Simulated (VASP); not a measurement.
# B9HN9Cl in VASP: further runs, part 2 of 2

VASP 6.6.1.

## Step 4: Single point, PBE

INCAR reads:

```
PREC = Accurate
ENCUT = 520
EDIFF = 1E-6
ISMEAR = 0
SIGMA = 0.02
LREAL = Auto
LASPH = True
NELM = 100
ALGO = Fast
ISIF = 2
LWAVE = False
LCHARG = False
GGA = PE
NBANDS = 56
```

KPOINTS reads:

```
regular mesh
0
Gamma
  2 2 1
```

POSCAR reads:

```
B9HN9Cl
1.0
    7.5300000000      0.0000000000      0.0000000000
   -3.7650000000      6.5211710000      0.0000000000
    0.0000000000      0.0000000000     13.0000000000
B N Cl H
9 9 1 1
Direct
    0.0037196634      0.0031572550      0.0714349231
    0.0034721716      0.3358149940      0.0702381538
    0.0037680678      0.6687279018      0.0711446923
    0.3367594099      0.0025026180      0.0703659231
    0.3366310584      0.3358406029      0.0704273846
    0.3366595143      0.6690095997      0.0702980769
    0.6699654909      0.0024823762      0.0706638462
    0.6699449546      0.3356832692      0.0705416154
    0.6693952586      0.6688027350      0.0719153077
    0.2255779624      0.1135981559      0.0703562308
    0.2255780503      0.4469066982      0.0701721538
    0.2256283880      0.7802140137      0.0700196154
    0.5589081249      0.1135458647      0.0702513846
    0.5588979189      0.4469188126      0.0707988462
    0.5589134235      0.7802037395      0.0708289231
    0.8922473199      0.1135679466      0.0705830769
    0.8922417046      0.4468409125      0.0702133077
    0.8923458937      0.7802314952      0.0746556923
   -0.0127319455      0.8101153919      0.3522499231
   -0.0636748542      0.7947270513      0.2559181538
```

The run is started by

```console
> cat potpaw_PBE.64/B/POTCAR potpaw_PBE.64/N/POTCAR potpaw_PBE.64/Cl/POTCAR potpaw_PBE.64/H/POTCAR > POTCAR
> mpirun -np 1 vasp_std > vasp.out
```

It took 3.1 min on 1 thread of Intel Xeon Platinum 8488C (Sapphire Rapids), shared host; peak memory 0.66 GiB.

The run converged. Its results:

```yaml
Free_energy: -164.5607 eV
Largest_force: 0.141 eV/Å
Band_gap_on_the_k_mesh: 4.64 eV, direct
```

Forces on the atoms (eV/Å):
```
B   -0.002  0.009  0.007
B   -0.008  0.003  0.000
B    0.003 -0.008  0.002
B    0.010 -0.004  0.000
B   -0.001  0.004  0.000
B   -0.001  0.002  0.000
B   -0.001  0.001  0.001
B    0.008 -0.001  0.001
B   -0.004 -0.005  0.004
N    0.002 -0.003 -0.003
N    0.005 -0.005  0.000
N   -0.008  0.000  0.003
N   -0.005  0.004  0.001
N    0.003 -0.002  0.000
N    0.005  0.001  0.000
N    0.005 -0.003 -0.005
N    0.000  0.006  0.004
N    0.006  0.004 -0.012
Cl  -0.045 -0.013 -0.133
H    0.030  0.009  0.130
```

Levels at points of the mesh, in eV from the valence-band top:
```tsv
k point	band 36	band 37	band 38	band 39	band 40	band 41	band 42	band 43	band 44	band 45
(0.00, 0.00, 0.00)	-1.67	-1.37	-1.37	-0.04	0.00	4.64	4.65	4.66	5.80	6.20
(0.50, 0.00, 0.00)	-1.15	-1.07	-1.06	-1.05	-0.91	4.76	5.27	5.40	5.44	5.46
(0.00, 0.50, 0.00)	-1.15	-1.07	-1.05	-1.05	-0.91	4.76	5.27	5.40	5.43	5.46
(0.50, 0.50, 0.00)	-1.15	-1.07	-1.05	-1.05	-0.91	4.76	5.28	5.41	5.43	5.46
```

Caveat: the k mesh is coarse (spacing up to 0.48 Å⁻¹), so the values aren't converged. A hybrid or GW would open this gap; PBE tends to underestimate it.

## Step 5: Single point, PBE

INCAR reads:

```
SYSTEM = B9HN9Cl
ALGO     = Fast           ! electronic algorithm
EDIFF    = 1E-6           ! SCF threshold, eV
ENCUT    = 520            ! plane-wave cutoff, eV
GGA      = PE             ! functional
ISIF     = 2              ! what is computed and relaxed
ISMEAR   = 0              ! smearing method
LASPH    = .TRUE.         ! aspherical terms in the spheres
LCHARG   = .FALSE.        ! write CHGCAR
LREAL    = Auto         
LWAVE    = .FALSE.        ! write WAVECAR
NBANDS   = 56             ! bands
NELM     = 100            ! most SCF steps
PREC     = Accurate       ! precision mode
SIGMA    = 0.02           ! smearing width, eV
```

KPOINTS reads:

```
k-points
0
G
  2 2 1
  0 0 0
```

POSCAR reads:

```
B9HN9Cl
1.0
    7.5300000000      0.0000000000      0.0000000000
   -3.7650000000      6.5211710000      0.0000000000
    0.0000000000      0.0000000000     13.0000000000
B N Cl H
9 9 1 1
Direct
    0.0039597182      0.0082782678      0.0708613846
    0.0036521411      0.3408875492      0.0691107692
    0.0041002588      0.6737027752      0.0694940000
    0.3370054176      0.0075192017      0.0693040000
    0.3368646444      0.3409136181      0.0696481538
    0.3368878987      0.6741189581      0.0690998462
    0.6701947124      0.0075625988      0.0697996923
    0.6702390092      0.3407499972      0.0693916923
    0.6695537695      0.6738453876      0.0709761538
    0.2257975542      0.1186466357      0.0697122308
    0.2258065252      0.4519708194      0.0691675385
    0.2258515178      0.7852716943      0.0683363846
    0.5591314455      0.1186222536      0.0693126923
    0.5591397962      0.4519956615      0.0698464615
    0.5591444925      0.7852520659      0.0698970769
    0.8925017705      0.1186253205      0.0698523077
    0.8924990149      0.4519380032      0.0684420000
    0.8926172537      0.7852270704      0.0735413846
   -0.0428390240      0.7340632534      0.3458855385
   -0.0791537365      0.7610335628      0.2513977692
```

The run is started by

```console
> cat potpaw_PBE.64/B/POTCAR potpaw_PBE.64/N/POTCAR potpaw_PBE.64/Cl/POTCAR potpaw_PBE.64/H/POTCAR > POTCAR
> mpirun -np 1 vasp_std > vasp.out
```

Wall time 3.1 min (1 thread of Intel Xeon Platinum 8488C (Sapphire Rapids), shared host); peak memory 0.7 GiB.

The run converged. Its results:

* Free energy: -164.5574 eV
* Largest force: 0.076 eV/Å
* Band gap on the k mesh: 4.64 eV, direct

Forces on the atoms (eV/Å):
```
B    0.012 -0.021 -0.012
B    0.015  0.002 -0.008
B   -0.030  0.016 -0.009
B   -0.008  0.007 -0.003
B   -0.001  0.002 -0.003
B    0.008 -0.015 -0.007
B    0.006 -0.005 -0.003
B   -0.012  0.007 -0.005
B    0.019 -0.002 -0.019
N    0.011  0.001  0.003
N   -0.002 -0.001  0.002
N    0.010  0.006  0.017
N    0.006 -0.001  0.000
N    0.009 -0.010  0.003
N   -0.006  0.015  0.005
N   -0.014  0.003  0.004
N    0.001 -0.014  0.017
N   -0.005 -0.002  0.000
Cl  -0.035  0.017 -0.055
H    0.015 -0.004  0.074
```

Levels at points of the mesh, in eV from the valence-band top:
| k point | band 37 | band 38 | band 39 | band 40 | band 41 | band 42 | band 43 | band 44 |
| --- | --- | --- | --- | --- | --- | --- | --- | --- |
| (0.00, 0.00, 0.00) | -1.37 | -1.37 | -0.04 | 0.00 | 4.64 | 4.66 | 4.67 | 5.81 |
| (0.50, 0.00, 0.00) | -1.06 | -1.05 | -1.05 | -0.91 | 4.76 | 5.29 | 5.40 | 5.44 |
| (0.00, 0.50, 0.00) | -1.06 | -1.05 | -1.05 | -0.91 | 4.76 | 5.29 | 5.39 | 5.44 |
| (0.50, 0.50, 0.00) | -1.07 | -1.05 | -1.04 | -0.91 | 4.75 | 5.32 | 5.41 | 5.42 |

Caveat: the k mesh is coarse (spacing up to 0.48 Å⁻¹), so the values aren't converged.
